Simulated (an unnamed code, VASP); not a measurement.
# MoWS4: VASP beside the unnamed code, part 2 of 2

Aim: how closely do two programs agree when they are given the same cell, functional and k mesh? The cell is taken from a series of runs on this material, whose earlier steps may have relaxed, scaled, displaced or heated it; both programs get it as it stands.

VASP 6.6.1 and the unnamed code.

So far: The structure; VASP: single point, HSE06.

## (3) the unnamed code: single point, HSE06

Level of this step: the unnamed code beside VASP: Kohn-Sham DFT, plane waves, HSE06 (unnamed code).

The unnamed code runs on its default PAW (the set named soft_2) files.

The same cell, functional and mesh now go to the unnamed code, which takes its cutoff from its data sets.

input.yaml

```yaml
crystal:
  lattice:
    - [3.1545418407, 0.0, 0.0]
    - [-1.5772709203, 2.7319133713, 0.0]
    - [0.0, 0.0, 42.8]
  atoms:
    - { symbol: Mo, position: [0.3333333333, 0.6666666667, 0.4223355719] }
    - { symbol: S, position: [0.6666666667, 0.3333333333, 0.4589079125] }
    - { symbol: S, position: [0.6666666667, 0.3333333333, 0.3857211132] }
    - { symbol: W, position: [0.0, 0.0, 0.5774157734] }
    - { symbol: S, position: [0.6666666667, 0.3333333333, 0.6142788868] }
    - { symbol: S, position: [0.6666666667, 0.3333333333, 0.5405943044] }
  periodic: [true, true, false]
kpoints:
  mp_grid: { grid: [9, 9, 1] }
  band_path:
    path: [[0.0, 0.0, 0.0], [0.5, 0.0, 0.0], [0.3333333333, 0.3333333333, 0.0]]
    npoints: 1
hamiltonian:
  xc: hse06
scf:
  occupations: { method: fixed }
  n_extra_bands: 6
output:
  eigenvalues: true
  write_density: true
  write_potential: true
  elf: true
  volumetric_format: npy
```

Launch:

```console
dft run input.yaml --threads 3 --pin off --max-ram 64512MiB --backend cuda --devices 1 --max-vram 24GiB --events-out ev --progress --plain --runs-dir out
```

Numbers of over 12 decimals in the logs are rounded to 6 here.

Output:

```text
scf.n_extra_bands = 6 over 26 filled bands (N_el = 52.0): the run solves 32 bands
GPUs: using 1 of 1 available (devices: 1).
Engine: dft, x86_64-unknown-linux-gnu
Pseudopotentials: kind: paw
Pseudopotential: Mo, paw, valence charge 14, recommended cutoff 420 eV (normal), Mo.paw
Pseudopotential: S, paw, valence charge 6, recommended cutoff 420 eV (normal), S.paw
Pseudopotential: W, paw, valence charge 14, recommended cutoff 420 eV (normal), W.paw
Functional definition: HSE06
  parameter a = 0.25
  parameter omega = 0.11/bohr
  exchange = pbe_x - a*pbe_x_sr(omega) + a*exact_x_sr(omega)
  correlation = pbe_c
davidson cushion auto → on  (no smearing: the cushion is to keep the highest requested band from converging to the state above it; pin scf.eigensolver.cushion to override)
device memory: the entry about to start is reckoned to put 2.5 GiB on a device that reports 52.8 GiB free (of which the cap on the GPU budget leaves the run 24.0 GiB)
GPU FFT provider: cuFFT
GPU libraries: cuBLAS 13.8.2, cuFFT 12.4.0, cuSOLVER 12.3.4
Crystal: 6 atoms, lattice volume = 368.848 Å³
Basis set: ecut = 420 eV, 7127 PW (Γ)
Bands: 32, of which v1, the nominal top of the filled ones, is band 26 counted from 1 (25 counted from 0)
Symmetry: 6 space group operations
Space group: P3m1 (ITA 156), of the structure as read, at distance tolerance 7.2e-5 Å
k-points: 12 of 81 (time reversal used)
Non-local potential: Mo, projectors of the file, l = 0: 3, l = 1: 2, l = 2: 2, l = 3: 1
Non-local potential: S, projectors of the file, l = 0: 2, l = 1: 2, l = 2: 2
Non-local potential: W, projectors of the file, l = 0: 3, l = 1: 2, l = 2: 2, l = 3: 1
PAW form: soft (Blöchl's): semilocal exchange-correlation on the pseudo side does not see the compensation charge
PAW frozen core: Mo, regenerated for the run's functional, and the local potential with it (the file was generated under x = pbe(κ = 0.804, μ = 0.219515), c = pbe(β = 0.066725))
PAW frozen core: S, regenerated for the run's functional, and the local potential with it (the file was generated under x = pbe(κ = 0.804, μ = 0.219515), c = pbe(β = 0.066725))
PAW frozen core: W, regenerated for the run's functional, and the local potential with it (the file was generated under x = pbe(κ = 0.804, μ = 0.219515), c = pbe(β = 0.066725))
PAW one-centre angular grid: Mo, 590 points (default); XC on 64 Gauss nodes
PAW one-centre angular grid: S, 110 points (default); XC on 64 Gauss nodes
PAW one-centre angular grid: W, 590 points (default); XC on 64 Gauss nodes
Initial density: superposition of atomic densities (neutral atoms: chi_scale 0, normalization atom), corrected by the library's trained network
Initial wavefunctions: pseudopotential atomic-orbital guess
GPU buffer pool allocated for 165888 grid points (all kernels)
GPU transforms: local potential and band sums: pruned to the plane-wave sphere, on 24×24×288
Functional: x = pbe(κ = 0.804, μ = 0.219515), c = pbe(β = 0.066725), warm-up for x = pbe(κ = 0.804, μ = 0.219515) + 0.25 (exact − pbe) at short range (hse, ω = 0.207870 Å⁻¹), c = pbe(β = 0.066725); HSE06 as pw.x's `hse` composes it (authors' and Libxc's form: `xc: wpbeh`)
SCF iter   1: F=—  HF=-18954.168970 eV  |F-HF|=—  |Δ(HF+E_count)|=         —  Δρ=3.11e-3  dr2=3.99e-2  ethr=1.77e-3  ⟨swp⟩=8.1  Hψ=2008  notcnv=0
preconditioner: auto → none  [insulator: Δε(μ)=1.513 eV  Ē_g=8.092 eV  n_scr=26 (ndim 8)  ℏωp=11.6 eV  f_vac=0.685]
SCF iter   2: F=—  HF=-18954.223377 eV  |F-HF|=—  |Δ(HF+E_count)|=   5.44e-2  Δρ=3.50e-3  dr2=4.90e-1  ethr=7.67e-5  ⟨swp⟩=5.4  Hψ=1330  notcnv=0  defer=1
SCF iter   3: F=—  HF=-18954.183645 eV  |F-HF|=—  |Δ(HF+E_count)|=   3.97e-2  Δρ=1.61e-3  dr2=4.27e-2  ethr=7.67e-5  ⟨swp⟩=4.8  Hψ=1117  notcnv=0
SCF iter   4: F=—  HF=-18954.184740 eV  |F-HF|=—  |Δ(HF+E_count)|=   1.09e-3  Δρ=1.03e-3  dr2=1.68e-2  ethr=7.67e-5  ⟨swp⟩=3.2  Hψ=907  notcnv=0
SCF iter   5: F=—  HF=-18954.183862 eV  |F-HF|=—  |Δ(HF+E_count)|=   8.78e-4  Δρ=4.88e-4  dr2=3.02e-3  ethr=3.23e-5  ⟨swp⟩=3.6  Hψ=906  notcnv=0
iter 6 solved again at ethr=5.13e-7 eV; its pass at ethr=5.81e-6 eV (dr2=2.67e-4 eV) is discarded
SCF iter   6: F=—  HF=-18954.183899 eV  |F-HF|=—  |Δ(HF+E_count)|=   3.71e-5  Δρ=3.00e-4  dr2=3.12e-4  ethr=5.13e-7  ⟨swp⟩=3.8  Hψ=1862  notcnv=0
eigensolver tolerance schedule calibrated: the retry pair's looser diagonalisation under-reported the residual by θ = 0.15 (0.14/decade); ethr = c·dr2/N_el runs at the constant in force after the calibration composes with the one it found (an armed cap, an earlier calibration), c = 5.2e-2
SCF iter   7: F=-18954.184033 eV  HF=-18954.183984 eV  |F-HF|=4.94e-5  |Δ(HF+E_count)|=   8.50e-5  Δρ=1.70e-4  dr2=5.07e-5  ethr=3.14e-7  ⟨swp⟩=3.0  Hψ=921  notcnv=0
SCF 1 stopped early in 7 iterations: F = -18954.184033 eV  dr2 = 5.07e-5
  greatest PAW one-centre occupation: 0.999 electrons in one spin orbital (limit 2), on the W atom at site 3 (counted from 0), in its partial waves of l = 0
device memory: the entry about to start is reckoned to put 3.1 GiB (of the 3.3 GiB reckoned in all, the device holds 0.2 GiB already) on a device that reports 52.4 GiB free (of which the cap on the GPU budget leaves the run 23.8 GiB)
GPU FFT provider: cuFFT
GPU libraries: cuBLAS 13.8.2, cuFFT 12.4.0, cuSOLVER 12.3.4
Initial density: handed on by an earlier stage of this run
Initial wavefunctions: those handed on with the density
GPU buffer pool allocated for 165888 grid points (all kernels)
GPU transforms: local potential and band sums: pruned to the plane-wave sphere, on 24×24×288
Functional: x = pbe(κ = 0.804, μ = 0.219515) + 0.25 (exact − pbe) at short range (hse, ω = 0.207870 Å⁻¹), c = pbe(β = 0.066725); HSE06 as pw.x's `hse` composes it (authors' and Libxc's form: `xc: wpbeh`)
Exchange kernel: α = 0.2500, screened, ω = 0.2079 Å⁻¹, Wigner–Seitz truncation, v(0) = 1046.9237 eV·Å³, q-mesh 9×9×1, nearest image of the exchange supercell L = 28.39 Å, pair-density grid 15×15×192, without the augmentation charges, whose exchange is taken in its separable form by FFT convolution over the k-point mesh (sized by the pseudopotential files, 20×20×288 at the most), smooth part of the exact exchange by density-matrix convolution in up to 16.19 GiB of GPU memory as planned if the GPU has room (build and FFT work areas not counted)
Frozen-core exchange: fock
SCF iter   1: F=—  HF=-18959.275140 eV  |F-HF|=—  |Δ(HF+E_count)|=         —  Δρ=5.02e-3  dr2=1.80e-1  ethr=9.75e-7  ⟨swp⟩=8.2  Hψ=2267  notcnv=0
preconditioner: auto → none  [insulator: Δε(μ)=2.040 eV  Ē_g=9.542 eV  n_scr=26 (ndim 8)  ℏωp=11.6 eV  f_vac=0.686]
SCF iter   2: F=—  HF=-18959.306801 eV  |F-HF|=—  |Δ(HF+E_count)|=   3.17e-2  Δρ=5.69e-3  dr2=4.52e-1  ethr=9.75e-7  ⟨swp⟩=7.2  Hψ=1996  notcnv=0  recentre
[...]
SCF iter   6: F=—  HF=-18959.248658 eV  |F-HF|=—  |Δ(HF+E_count)|=   1.65e-4  Δρ=2.86e-4  dr2=6.40e-4  ethr=9.75e-7  ⟨swp⟩=3.9  Hψ=1030  notcnv=0
SCF iter   7: F=—  HF=-18959.249909 eV  |F-HF|=—  |Δ(HF+E_count)|=   1.25e-3  Δρ=3.69e-4  dr2=1.16e-3  ethr=4.34e-7  ⟨swp⟩=4.1  Hψ=1202  notcnv=0
SCF iter   8: F=—  HF=-18959.249738 eV  |F-HF|=—  |Δ(HF+E_count)|=   1.71e-4  Δρ=1.32e-4  dr2=1.81e-4  ethr=4.34e-7  ⟨swp⟩=3.4  Hψ=975  notcnv=0
SCF iter   9: F=-18959.249710 eV  HF=-18959.249714 eV  |F-HF|=4.19e-6  |Δ(HF+E_count)|=   2.47e-5  Δρ=3.13e-5  dr2=9.49e-6  ethr=1.56e-7  ⟨swp⟩=3.9  Hψ=956  notcnv=0
SCF 2 stopped early in 9 iterations: F = -18959.249710 eV  dr2 = 9.49e-6
hybrid outer 1: dexx = +1.815e-2 eV, tail = 3.84e-5 eV
GPU FFT provider: cuFFT
GPU libraries: cuBLAS 13.8.2, cuFFT 12.4.0, cuSOLVER 12.3.4
GPU buffer pool allocated for 165888 grid points (all kernels)
GPU transforms: local potential and band sums: pruned to the plane-wave sphere, on 24×24×288
Exchange kernel: α = 0.2500, screened, ω = 0.2079 Å⁻¹, Wigner–Seitz truncation, v(0) = 1046.9237 eV·Å³, q-mesh 9×9×1, nearest image of the exchange supercell L = 28.39 Å, pair-density grid 15×15×192, without the augmentation charges, whose exchange is taken in its separable form by FFT convolution over the k-point mesh (sized by the pseudopotential files, 20×20×288 at the most), smooth part of the exact exchange by density-matrix convolution in up to 16.19 GiB of GPU memory as planned if the GPU has room (build and FFT work areas not counted)
Frozen-core exchange: fock
SCF iter   1: F=—  HF=-18959.249713 eV  |F-HF|=—  |Δ(HF+E_count)|=         —  Δρ=3.96e-5  dr2=1.79e-5  ethr=3.69e-7  ⟨swp⟩=3.2  Hψ=911  notcnv=0
preconditioner: auto → none  [insulator: Δε(μ)=1.908 eV  Ē_g=9.461 eV  n_scr=26 (ndim 8)  ℏωp=11.6 eV  f_vac=0.686]
SCF iter   2: F=—  HF=-18959.249711 eV  |F-HF|=—  |Δ(HF+E_count)|=   2.15e-6  Δρ=1.36e-5  dr2=2.77e-6  ethr=3.32e-8  ⟨swp⟩=3.2  Hψ=933  notcnv=0
iter 3 solved again at ethr=4.70e-11 eV; its pass at ethr=4.12e-9 eV (dr2=2.45e-8 eV) is discarded
SCF iter   3: F=—  HF=-18959.249710 eV  |F-HF|=—  |Δ(HF+E_count)|=   2.31e-7  Δρ=3.76e-6  dr2=2.26e-7  ethr=4.70e-11  ⟨swp⟩=5.0  Hψ=2250  notcnv=0
SCF iter   4: F=—  HF=-18959.249712 eV  |F-HF|=—  |Δ(HF+E_count)|=   1.39e-6  Δρ=5.60e-6  dr2=2.61e-7  ethr=4.70e-11  ⟨swp⟩=5.9  Hψ=1480  notcnv=0  defer=4
SCF iter   5: F=-18959.249712 eV  HF=-18959.249712 eV  |F-HF|=3.80e-8  |Δ(HF+E_count)|=   3.50e-8  Δρ=1.71e-6  dr2=5.96e-8  ethr=4.70e-11  ⟨swp⟩=4.0  Hψ=1170  notcnv=0
SCF 3 converged in 5 iterations: F = -18959.249712 eV  dr2 = 5.96e-8
  greatest PAW one-centre occupation: 0.998 electrons in one spin orbital (limit 2), on the W atom at site 3 (counted from 0), in its partial waves of l = 0
hybrid outer 2: dexx = +1.886e-6 eV, tail = 1.32e-7 eV, Δε = 4.03e-3 eV (about 2.53e-4 eV left of the loop's levels)
device memory: the entry about to start is reckoned to put 1.5 GiB on a device that reports 53.1 GiB free (of which the cap on the GPU budget leaves the run 24.0 GiB)
NSCF: frozen V_eff on 3 k-points
WARN: The output density's exchange-correlation potential varies sharply where the density is thin. Do not read a vacuum level from v_tot or v_xc, or from such a field of the output density. On a cell that repeats whose density bears no net charge and no dipole along the vacuum's axis use v_es (v_loc + v_h of the components); under efield.dipole_correction with no amplitude use v_es + v_field, which holds any externa [...]
hybrid SCF converged: 2 outer / 14 inner (+7 warm-up), last move |dexx| = 1.89e-6 eV, tail = 1.32e-7 eV
Stability not checked: this state was not tested for a lower state beside it, because the functional holds exact exchange (a hybrid, or Hartree-Fock), whose exchange loop this test does not read (fock_operator; see scf.lower_state_search)
Free energy (F): -18959.249712 eV
Frozen-core exchange: fock
Harris-Foulkes:  -18959.249712 eV  (|F-HF|=3.80e-8)
Internal energy: -18959.249712 eV  (E = F + TS)
E sigma→0 (E₀):  -18959.249712 eV
Fermi energy:    -6.009227 eV
--- Per-component energies (eV) ---
  E_band       = -1290.533200
  E_kinetic    = 1318.415020
  E_local      = -192520.816241  (includes V_loc(G=0)·N_el)
  E_nonlocal   = 254.912244
  E_hartree    = 95423.467082
  E_xc         = -672.507264
  E_vxc        = -654.135706  (∫ρ·V_xc dr)
  E_exx        = -127.751839  (= α·E_x^exact, valence–valence)
  E_paw        = -14207.628343  (= ΣΔE_a)
  E_vpaw       = -280.317340  (= ΣTr[D̂ρ^β])
  E_aug_tail   = -0.000022  (compensation charges beyond the density's cutoff)
  E_ewald      = 91576.395128
  E_core_change = -3.735477  (= ΣΔE_core)
  E_smearing   = -0.000000  (= −TS)
  E_closure    = -0.000000  (closes the sum)
  Σ components = -18959.249712   (vs F -18959.249712, Δ=7.28e-12)
--- Band table (eV; the first three rows and the last of 12) ---
[... rows of the band table ...]
  the weakly bound empty levels are not read free of the cell's end (exact_exchange)
```

Run time: 29 s. Hardware: 1 × NVIDIA H100 80GB HBM3 (shared by up to 3 runs) with 3 threads of AMD EPYC 7R13 (Zen 3), shared host.

## (4) Side by side

Known differences besides the potentials themselves: exact exchange at q = 0 is treated differently, which shows on coarse meshes; VASP keeps PBE cores, the unnamed code makes them for the functional; fixed occupations in the unnamed code, narrow Gaussian smearing in VASP; the unnamed code cuts the interaction across the vacuum, VASP repeats the sheet with a dipole correction (LDIPOL); the data sets hold 52 valence electrons in the unnamed code (on its default PAW (the set named soft_2) files) and 44 in VASP; the cutoff is 420 eV in the unnamed code and 400 eV in VASP; VASP takes a coarser grid for exact exchange (PRECFOCK = Fast). Total energies have different zeros and are not compared.

The two programs side by side:

```csv
quantity,unnamed code,VASP,difference
gap on the k mesh (eV),1.911,1.958,-0.046
```

A gap on the mesh is an upper bound, since the band edges may lie between its points; neither run holds spin-orbit coupling, which can move the band edges of a compound of W. Where the cell holds vacuum, a pressure given here is an average over it and none of the material.

## (5) Results

```yaml
difference_in_gap_on_the_k_mesh_single_point_hse06: -0.046 eV
```

The difference in gap on the k mesh is -0.046 eV (single point, HSE06), within the 0.08 eV picked in this series as the mark of a large difference. The data sets hold unlike numbers of valence electrons (52 in the unnamed code and 44 in VASP), so part of the differences may come from the potentials. Such differences can come from data sets, numerical settings and the points named under the comparisons, not from the functional's error against experiment.

[Lines on the potential files, build, host, timing and source positions are cut from VASP's logs without a mark.]

[Logs are printed without paths, hosts, clocks, repeated set-up lines and the standing remarks that a program may print on its own settings, such as how far it seeks lower states.]

[Hosts, paths, dates, database ids (printed as entryN), source tags and the programs' standing remarks are cut or masked in the printed files.]

[VASP runs that did not converge can be left out without a line of their own.]
